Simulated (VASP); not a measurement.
All values below come from optB88-vdW, VASP's PBE PAW potentials (set 64) (plane waves; VASP 6.6.1).

Input for VASP

**KPOINTS**
```
k-points along high-symmetry lines
15
Line-mode
Reciprocal
  0.000000   0.000000   0.000000 ! GAMMA
  0.500000  -0.500000   0.500000 ! H

  0.500000  -0.500000   0.500000 ! H
  0.000000  -0.000000   0.500000 ! N

  0.000000  -0.000000   0.500000 ! N
  0.000000   0.000000   0.000000 ! GAMMA

  0.000000   0.000000   0.000000 ! GAMMA
  0.250000   0.250000   0.250000 ! P

  0.250000   0.250000   0.250000 ! P
  0.500000  -0.500000   0.500000 ! H

  0.250000   0.250000   0.250000 ! P
  0.000000  -0.000000   0.500000 ! N
```

**POSCAR**
```
Ta
2.8703040
 -0.5773501692   0.5773501692   0.5773501692
  0.5773501692  -0.5773501692   0.5773501692
  0.5773501692   0.5773501692  -0.5773501692
Ta
1
Cart
  0.0000000000   0.0000000000   0.0000000000
```

### INCAR
```
LWAVE = F
ALGO = Normal   ! blocked Davidson
LUSE_VDW = T
NELM = 100
LORBIT = 11   ! lm-projected
ENCUT = 520
LCHARG = F
EDIFF = 1E-7
SIGMA = 0.05   ! width (eV)
LMAXMIX = 6   ! l cut-off of mixed one-centre charges
PARAM1 = 0.1833333333
GGA = BO
SYSTEM = Ta
ISMEAR = 0
LASPH = T   ! aspherical one-centre terms
PREC = Accurate
ICHARG = 11   ! fixed density
PARAM2 = 0.22
AGGAC = 0.0
LREAL = F   ! projection in real space or not
```

POTCAR, in this order: Ta_pv (PBE.64 set). Program: vasp_std. Read from the step before: CHGCAR.

The resulting files:

**OUTCAR**
```
 ion  position               nearest neighbor table
   1  0.000  0.000  0.000-
  LATTYP: Found a body centered cubic cell.
 ALAT       =     3.3143410000
 Subroutine PRICEL returns:
 Original cell was already a primitive cell.
 Subroutine GETGRP returns: Found 48 space group operations
The static configuration has the point symmetry O_h .
The dynamic configuration has the point symmetry O_h .
 Subroutine INISYM returns: Found 48 space group operations
   k-points           NKPTS =     90   k-points in BZ     NKDIM =     90   number of bands    NBANDS=      9
   number of dos      NEDOS =    301   number of ions     NIONS =      1
   total plane-waves  NPLWV =  13824
   dimension x,y,z NGX =    24 NGY =   24 NGZ =   24
   dimension x,y,z NGXF=    48 NGYF=   48 NGZF=   48
   ions per type =               1
   PREC   = accura    normal or accurate (medium, high low for compatibility)
   ISTART =      0    job   : 0-new  1-cont  2-samecut
   ICHARG =     11    charge: 1-file 2-atom 10-const
   ISPIN  =      1    spin polarized calculation?
   LNONCOLLINEAR =      F non collinear calculations
   LSORBIT =      F    spin-orbit coupling
   INIWAV =      1    electr: 0-lowe 1-rand  2-diag
   ENCUT  =  520.0 eV  38.22 Ry    6.18 a.u.   5.34  5.34  5.34*2*pi/ulx,y,z
   NELM   =    100;   NELMIN=  2; NELMDL= -5     # of ELM steps
...
```

### OSZICAR
```
       N       E                     dE             d eps       ncg     rms          rms(c)
DAV:   1     0.506879622930E+02    0.50688E+02   -0.65903E+03  1620   0.115E+03
DAV:   2    -0.884869216563E+01   -0.59537E+02   -0.58597E+02  2028   0.248E+02
DAV:   3    -0.960299362769E+01   -0.75430E+00   -0.73394E+00  2086   0.273E+01
DAV:   4    -0.961352362311E+01   -0.10530E-01   -0.96449E-02  1899   0.172E+00
DAV:   5    -0.961360772442E+01   -0.84101E-04   -0.84048E-04  1929   0.138E-01
DAV:   6    -0.961360927003E+01   -0.15456E-05   -0.15452E-05  2039   0.126E-02
DAV:   7    -0.961360928159E+01   -0.11563E-07   -0.12074E-07  1794   0.899E-04
   1 F= -.96136093E+01 E0= -.96106813E+01  d E =-.585605E-02
```

### OUTCAR
```
 val. band max:        5.9574679553   @ k =   0.0000   0.0000   0.0357

 cond. band min:       5.9754244216   @ k =   0.0000   0.0000   0.3929



 k-point     1 :       0.0000    0.0000    0.0000
  band No.  band energies     occupation
      1     -27.8488      2.00000
      2     -27.8488      2.00000
      3     -27.8488      2.00000
      4      -2.4874      2.00000
      5       5.9942      0.42322
      6       5.9942      0.42321
      7       5.9942      0.42321
      8       9.2308      0.00000
      9       9.2308      0.00000

 k-point     2 :       0.0357   -0.0357    0.0357
  band No.  band energies     occupation
      1     -27.8701      2.00000
      2     -27.8583      2.00000
      3     -27.8583      2.00000
      4      -2.3739      2.00000
      5       5.9781      0.72826
      6       5.9782      0.72824
      7       6.0474      0.02116
      8       9.0426      0.00000
      9       9.2941      0.00000

 k-point     3 :       0.0714   -0.0714    0.0714
  band No.  band energies     occupation
      1     -27.9311      2.00000
      2     -27.8865      2.00000
      3     -27.8865      2.00000
      4      -2.0405      2.00000
      5       5.9413      1.51313
      6       5.9413      1.51311
      7       6.2063      0.00000
      8       8.5274      0.00000
      9       9.4758      0.00000

 k-point     4 :       0.1071   -0.1071    0.1071
  band No.  band energies     occupation
      1     -28.0232      2.00000
      2     -27.9322      2.00000
      3     -27.9322      2.00000
      4      -1.5080      2.00000
      5       5.9120      1.87249
      6       5.9120      1.87248
      7       6.4683      0.00000
      8       7.7941      0.00000
      9       9.7474      0.00000

 k-point     5 :       0.1429   -0.1429    0.1429
  band No.  band energies     occupation
      1     -28.1344      2.00000
      2     -27.9932      2.00000
      3     -27.9932      2.00000
      4      -0.8104      2.00000
...
```

Ta is a metal: the "val. band max" and "cond. band min" above are only the sampled levels on either side of the Fermi level, not the edges of a gap. The Fermi level and occupations here come from the k-points of the path alone, not from a uniform mesh.

The density is held fixed in this step, so its total energy and stress have no physical meaning. Unless said otherwise, spin-orbit coupling is left out, though it shifts the bands of the heavy elements here.

The compound is Ta in the bcc structure. It was relaxed first.
